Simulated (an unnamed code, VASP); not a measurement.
# Cross-check of Zr3MoCSe2 (Zr/MoSe2/ZrC) between VASP and the unnamed code, part 2 of 2

Wanted: the spread between two codes on one cell, functional and k mesh. The structure shown is the end of the VASP relaxation below.

VASP 6.6.1 and the unnamed code.

So far: Set-up; VASP: relaxation, PBE.

## Step 3: unnamed code: single point, PBE

Level of this step: the unnamed code beside VASP: Kohn-Sham DFT, plane waves, PBE (unnamed code).

The unnamed code runs on its default PAW (the set named soft_2) files.

The same cell, functional, mesh and smearing now go to the unnamed code, which takes its cutoff from its data sets.

Contents of input.yaml:

```yaml
crystal:
  lattice:
    - [3.23, 0.0, 0.0]
    - [-1.615, 2.79726205, 0.0]
    - [0.0, 0.0, 43.52678392]
  atoms:
    - { symbol: Zr, position: [0.33333333, 0.66666667, 0.18222966] }
    - { symbol: Zr, position: [0.0, 0.0, 0.2383423] }
    - { symbol: Zr, position: [0.33333333, 0.66666667, 0.29914184] }
    - { symbol: Zr, position: [0.0, 0.0, 0.35750539] }
    - { symbol: Zr, position: [0.66666667, 0.33333333, 0.72722943] }
    - { symbol: Zr, position: [0.33333333, 0.66666667, 0.79088669] }
    - { symbol: Se, position: [0.0, 0.0, 0.42175228] }
    - { symbol: Se, position: [0.0, 0.0, 0.50063302] }
    - { symbol: Se, position: [0.66666667, 0.33333333, 0.58332355] }
    - { symbol: Se, position: [0.66666667, 0.33333333, 0.66226584] }
    - { symbol: Mo, position: [0.66666667, 0.33333333, 0.46162174] }
    - { symbol: Mo, position: [0.33333333, 0.66666667, 0.62247509] }
    - { symbol: C, position: [0.0, 0.0, 0.75200509] }
    - { symbol: C, position: [0.66666667, 0.33333333, 0.81296435] }
hamiltonian:
  xc: pbe
  pseudopotentials: { kind: paw }
kpoints:
  mp_grid: { grid: [9, 9, 1] }
scf:
  occupations: { method: fermi_dirac, width: 0.1 }
  n_extra_bands: 7
efield:
  axis: 3
  dipole_correction: true
  ramp_width: 0.04
output:
  forces: true
  eigenvalues: true
```

Command:

```bash
dft run input.yaml --threads 4 --pin off --max-ram 9216MiB --backend cpu --events-out ev --progress --plain --runs-dir out
```

Numbers of over 12 decimals in the logs are rounded to 6 here.

Output:

```text
scf.n_extra_bands = 7 over 86 filled bands (N_el = 172.0): the run solves 93 bands
Engine: dft, aarch64-unknown-linux-gnu
Pseudopotentials: kind: paw
Pseudopotential: Zr, paw, valence charge 12, recommended cutoff 420 eV (normal), Zr.paw
Pseudopotential: Se, paw, valence charge 16, recommended cutoff 420 eV (normal), Se.paw
Pseudopotential: Mo, paw, valence charge 14, recommended cutoff 420 eV (normal), Mo.paw
Pseudopotential: C, paw, valence charge 4, recommended cutoff 420 eV (normal), C.paw
Functional definition: PBE
  parameter kappa = 0.804
  parameter beta = 0.066725
  exchange = pbe_x(kappa = kappa, mu = beta*pi^2/3)
  correlation = pbe_c(beta = beta)
Crystal: 14 atoms, lattice volume = 393.271 Å³
Basis set: ecut = 420 eV, 7825 PW (Γ), exchange–correlation on 48×48×600 points (8 copies of the dense FFT grid, shifted against one another)
Bands: 93, of which v1, the nominal top of the filled ones, is band 86 counted from 1 (85 counted from 0)
Symmetry: 6 space group operations
Space group: P3m1 (ITA 156), of the structure as read, at distance tolerance 7.3e-5 Å
k-points: 12 of 81 (time reversal used)
Non-local potential: Zr, projectors of the file, l = 0: 3, l = 1: 2, l = 2: 2, l = 3: 2
Non-local potential: Se, projectors of the file, l = 0: 2, l = 1: 2, l = 2: 3, l = 3: 1
Non-local potential: Mo, projectors of the file, l = 0: 3, l = 1: 2, l = 2: 2, l = 3: 1
Non-local potential: C, projectors of the file, l = 0: 2, l = 1: 2, l = 2: 1
PAW form: soft (Blöchl's): semilocal exchange-correlation on the pseudo side does not see the compensation charge
PAW one-centre angular grid: Zr, 590 points (default); XC on 64 Gauss nodes
PAW one-centre angular grid: Se, 590 points (default); XC on 64 Gauss nodes
PAW one-centre angular grid: Mo, 590 points (default); XC on 64 Gauss nodes
PAW one-centre angular grid: C, 110 points (default); XC on 64 Gauss nodes
Initial density: superposition of atomic densities (neutral atoms: chi_scale 0, normalization atom), corrected by the library's trained network
Initial wavefunctions: pseudopotential atomic-orbital guess
Functional: x = pbe(κ = 0.804, μ = 0.219515), c = pbe(β = 0.066725)
SCF iter   1: F=—  HF=-57395.196268 eV  |F-HF|=—  |Δ(HF+E_count)|=         —  Δρ=2.32e-2  dr2=1.24e2  ethr=1.77e-3  p=-0.210 e·Å  D=-9.64e-2 V/Å  ΔV_dip=4.20 eV  dr2_dipole=2.11e2  V_vac-E_F(+/−)=7.99/3.79 eV  ⟨swp⟩=7.8  Hψ=4810  notcnv=0
efield: sawtooth ramp at fractional position 0.9776 (placed from the atoms, in the widest stretch of the axis that holds none; the zero of the levels goes with the place), width 0.0400; the density the first Hamiltonian is built on has a dipole p = -0.210 e·Å; the dipole correction subtracts the counter field D = -9.64e-2 V/Å, which shifts the + side's vacuum level by +4.20 eV against the − side's; the planar-averaged density in the ramp window peaks in size at 6.5e-5 e/Å³
preconditioner: auto → LDOS  [metal: Δε(μ)=0.022 eV  Ē_g=5.009 eV  σ=0.100 eV  W_gap=0.05  n_scr=98 (ndim 8)  ℏωp=15.4 eV  f_vac=0.300  D(μ)=11.39/eV (n_scr^D=72)  β→1.0]
SCF iter   2: F=—  HF=-57394.697223 eV  |F-HF|=—  |Δ(HF+E_count)|=   4.99e-1  Δρ=1.40e-2  dr2=1.61e1  ethr=1.77e-3  p=-0.078 e·Å  D=-3.57e-2 V/Å  ΔV_dip=1.56 eV  dr2_dipole=1.99e1  V_vac-E_F(+/−)=5.80/4.24 eV  ⟨swp⟩=2.0  Hψ=1723  notcnv=0
SCF iter   3: F=—  HF=-57394.481722 eV  |F-HF|=—  |Δ(HF+E_count)|=   2.16e-1  Δρ=4.00e-3  dr2=2.08e0  ethr=1.77e-3  p=-0.111 e·Å  D=-5.09e-2 V/Å  ΔV_dip=2.22 eV  dr2_dipole=2.59e0  V_vac-E_F(+/−)=6.39/4.18 eV  ⟨swp⟩=2.1  Hψ=1534  notcnv=0
SCF iter   4: F=—  HF=-57394.472249 eV  |F-HF|=—  |Δ(HF+E_count)|=   9.47e-3  Δρ=1.32e-3  dr2=1.04e-1  ethr=1.21e-3  p=-0.120 e·Å  D=-5.53e-2 V/Å  ΔV_dip=2.41 eV  dr2_dipole=6.78e-4  V_vac-E_F(+/−)=6.55/4.15 eV  ⟨swp⟩=1.5  Hψ=1229  notcnv=0
SCF iter   5: F=—  HF=-57394.468564 eV  |F-HF|=—  |Δ(HF+E_count)|=   3.69e-3  Δρ=6.35e-4  dr2=2.40e-2  ethr=6.05e-5  p=-0.119 e·Å  D=-5.49e-2 V/Å  ΔV_dip=2.39 eV  dr2_dipole=3.50e-3  V_vac-E_F(+/−)=6.54/4.15 eV  ⟨swp⟩=2.2  Hψ=1364  notcnv=0
SCF iter   6: F=—  HF=-57394.468182 eV  |F-HF|=—  |Δ(HF+E_count)|=   3.82e-4  Δρ=3.43e-4  dr2=4.47e-3  ethr=1.40e-5  p=-0.118 e·Å  D=-5.45e-2 V/Å  ΔV_dip=2.37 eV  dr2_dipole=3.13e-3  V_vac-E_F(+/−)=6.53/4.15 eV  ⟨swp⟩=2.0  Hψ=1440  notcnv=0
SCF iter   7: F=—  HF=-57394.468033 eV  |F-HF|=—  |Δ(HF+E_count)|=   1.49e-4  Δρ=1.25e-4  dr2=9.27e-4  ethr=2.60e-6  p=-0.118 e·Å  D=-5.45e-2 V/Å  ΔV_dip=2.37 eV  dr2_dipole=1.07e-3  V_vac-E_F(+/−)=6.53/4.15 eV  ⟨swp⟩=2.2  Hψ=1495  notcnv=0
SCF iter   8: F=—  HF=-57394.468024 eV  |F-HF|=—  |Δ(HF+E_count)|=   9.43e-6  Δρ=5.64e-5  dr2=4.59e-5  ethr=5.39e-7  p=-0.118 e·Å  D=-5.45e-2 V/Å  ΔV_dip=2.37 eV  dr2_dipole=1.88e-6  V_vac-E_F(+/−)=6.53/4.15 eV  ⟨swp⟩=2.0  Hψ=1459  notcnv=0
SCF iter   9: F=—  HF=-57394.467558 eV  |F-HF|=—  |Δ(HF+E_count)|=   4.66e-4  Δρ=1.89e-5  dr2=7.15e-6  ethr=2.67e-8  p=-0.118 e·Å  D=-5.45e-2 V/Å  ΔV_dip=2.37 eV  dr2_dipole=9.12e-6  V_vac-E_F(+/−)=6.53/4.15 eV  ⟨swp⟩=2.8  Hψ=1599  notcnv=0
SCF iter  10: F=—  HF=-57394.467558 eV  |F-HF|=—  |Δ(HF+E_count)|=   4.62e-7  Δρ=7.64e-6  dr2=2.02e-6  ethr=4.16e-9  p=-0.118 e·Å  D=-5.45e-2 V/Å  ΔV_dip=2.37 eV  dr2_dipole=5.34e-7  V_vac-E_F(+/−)=6.53/4.16 eV  ⟨swp⟩=2.2  Hψ=1526  notcnv=0
SCF iter  11: F=—  HF=-57394.467558 eV  |F-HF|=—  |Δ(HF+E_count)|=   1.49e-7  Δρ=3.81e-6  dr2=2.37e-7  ethr=1.18e-9  p=-0.118 e·Å  D=-5.45e-2 V/Å  ΔV_dip=2.37 eV  dr2_dipole=5.46e-8  V_vac-E_F(+/−)=6.53/4.16 eV  ⟨swp⟩=2.2  Hψ=1465  notcnv=0
SCF iter  12: F=-57394.467558 eV  HF=-57394.467558 eV  |F-HF|=2.45e-9  |Δ(HF+E_count)|=   1.89e-7  Δρ=1.50e-6  dr2=2.62e-8  ethr=5.81e-11  p=-0.118 e·Å  D=-5.45e-2 V/Å  ΔV_dip=2.37 eV  dr2_dipole=4.13e-9  V_vac-E_F(+/−)=6.53/4.16 eV  ⟨swp⟩=7.5  Hψ=4238  notcnv=0
SCF 1 converged in 12 iterations: F = -57394.467558 eV  dr2 = 2.62e-8
  greatest PAW one-centre occupation: 1.000 electrons in one spin orbital (limit 2), on the Se atom at site 7 (counted from 0), in its partial waves of l = 2
SCF converged after 12 iterations
Free energy (F): -57394.467558 eV
Harris-Foulkes:  -57394.467558 eV  (|F-HF|=2.45e-9)
Internal energy: -57394.073500 eV  (E = F + TS)
E sigma→0 (E₀):  -57394.270529 eV
Entropy (-TS):   -0.394059 eV (-28.147 meV/atom)
Fermi energy:    7.608323 eV
Dipole field:    D = -0.054435 V/Å  (p = -0.118306 e·Å, saw-weighted, corrected)
Work function:   Φ+ = 6.5266 eV   Φ− = 4.1572 eV
Levels:          The Fermi level and band energies are counted from a zero that moves with the ramp; work functions are not
--- Per-component energies (eV) ---
  E_band       = -3147.589618
  E_kinetic    = 3541.059545
  E_local      = -297785.515406  (includes V_loc(G=0)·N_el)
  E_nonlocal   = -1557.557932
  E_hartree    = 147339.767008
  E_xc         = -1853.456538
  E_vxc        = -2120.357573  (∫ρ·V_xc dr)
  E_paw        = -31970.918352  (= ΣΔE_a)
  E_vpaw       = 91.212647  (= ΣTr[D̂ρ^β])
  E_aug_tail   = -0.002168  (compensation charges beyond the density's cutoff)
  E_efield     = 0.003220  (sawtooth field / dipole correction)
  E_vefield    = 3.992104  (∫n·V_field dr)
  E_ewald      = 124892.547124
  E_smearing   = -0.394059  (= −TS)
  E_closure    = -0.000000  (closes the sum)
  Σ components = -57394.467558   (vs F -57394.467558, Δ=0.00e0)
--- Forces (eV/Å), atoms counted from 1 ---
  atom   1  Zr     0.00000000     0.00000000    -0.02860840
  atom   2  Zr     0.00000000    -0.00000000    -0.01496324
  atom   3  Zr     0.00000000     0.00000000     0.01435871
  atom   4  Zr     0.00000000    -0.00000000     0.00381868
  atom   5  Zr     0.00000000    -0.00000000     0.03250408
  atom   6  Zr    -0.00000000    -0.00000000     0.00291108
  atom   7  Se     0.00000000    -0.00000000     0.00031206
  atom   8  Se     0.00000000    -0.00000000     0.00338719
  atom   9  Se     0.00000000    -0.00000000     0.01780981
  atom  10  Se     0.00000000    -0.00000000     0.01988089
  atom  11  Mo    -0.00000000    -0.00000000    -0.01596975
  atom  12  Mo     0.00000000    -0.00000000     0.02391163
  atom  13  C      0.00000000     0.00000000    -0.02248861
  atom  14  C     -0.00000000     0.00000000    -0.03696177
  max |Σ_I F_I| component: 9.76e-5 eV/Å
--- Band table (eV; the first three rows and the last of 12) ---
  k-point 0: bands = [... 82 lower, 7.4607, 8.1689, 8.2438, 8.3734, 8.3734, 8.4701, 8.4701, 8.6198, ... 3 higher]
  k-point 1: bands = [... 82 lower, 7.2707, 7.7339, 7.9081, 8.1134, 8.1462, 8.4388, 8.4824, 8.6262, ... 3 higher]
  k-point 2: bands = [... 82 lower, 6.9218, 7.0489, 7.2536, 7.4987, 7.6237, 7.6791, 8.0288, 8.4357, ... 3 higher]
  k-point 11: bands = [... 82 lower, 6.9802, 7.5493, 7.6446, 7.6727, 7.7216, 7.7681, 7.7839, 7.7856, ... 3 higher]
```

The job ended after 18 s (4 threads of Arm Neoverse V2, shared host; peak memory 1.3 GiB).

## Step 4: Side by side

Known differences besides the potentials themselves: the data sets hold 172 valence electrons in the unnamed code (default PAW (the set named soft_2) files) and 116 in VASP; the cutoff is 420 eV in the unnamed code and 400 eV in VASP (PREC = Normal, projectors in real space); VASP leaves aspherical gradient terms in its spheres out (LASPH is not set), the unnamed code keeps them. Total energies have different zeros and are not compared.

At this near-relaxed geometry the largest component of a force difference is 33 meV/Å.

## Step 5: Summary of results

| Quantity | Value |
| --- | --- |
| r.m.s. force difference (single point, PBE) | 9.3 meV/Å |

In words: The r.m.s. force difference is 9.3 meV/Å (single point, PBE), within the 12 meV/Å picked in this series as the mark of a large difference. How closely two codes agree says nothing of how well the functional describes the real material.

[Lines on the potential files, build, host, timing and source positions are cut from VASP's logs without a mark.]

[Logs are printed without paths, hosts, clocks, repeated set-up lines and the standing remarks that a program may print on its own settings, such as how far it seeks lower states.]

[Hosts, paths, dates, database ids (printed as entryN), source tags and the programs' standing remarks are cut or masked in the printed files.]
